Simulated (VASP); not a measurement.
Consider the following.

```
CELL_PARAMETERS angstrom
      2.80490     0.00000     0.00000
      0.00000     3.96672     0.00000
      0.00000     0.00000    32.00817
ATOMIC_POSITIONS crystal
  Pt 0.00000 0.00000 0.26280
  Pt 0.50000 0.50000 0.29941
  Pt 0.00000 0.00000 0.34728
  Pt 0.50000 0.50000 0.39009
  Pt 0.00000 0.00000 0.43409
  Pt 0.50000 0.50000 0.47837
  Pt 0.00000 0.00000 0.52163
  Pt 0.50000 0.50000 0.56591
  Pt 0.00000 0.00000 0.60991
  Pt 0.50000 0.50000 0.65272
  Pt 0.00000 0.00000 0.70059
  Pt 0.50000 0.50000 0.73720
```

All values below come from PBE GGA, VASP's PBE PAW potentials (set 64) (plane waves; VASP). Settings: PREC = Normal, 400 eV cut-off, 10×7×1 Γ-centred mesh, first-order Methfessel-Paxton smearing of 0.10 eV, potentials Pt.

Unless said otherwise, spin-orbit coupling is left out, though it shifts the bands of the heavy elements here.

### Question
What does the run give for the energy per atom (σ→0), band gap (on the k-mesh) with the smallest direct gap where there is one?

### Answer

- band gap (on the k-mesh): none (metal, semimetal or under 0.01 eV)
- energy per atom (σ→0): -567.7 kJ/mol-atom

The cell is a thin slab with vacuum, built from Pt (fcc): (110) face.
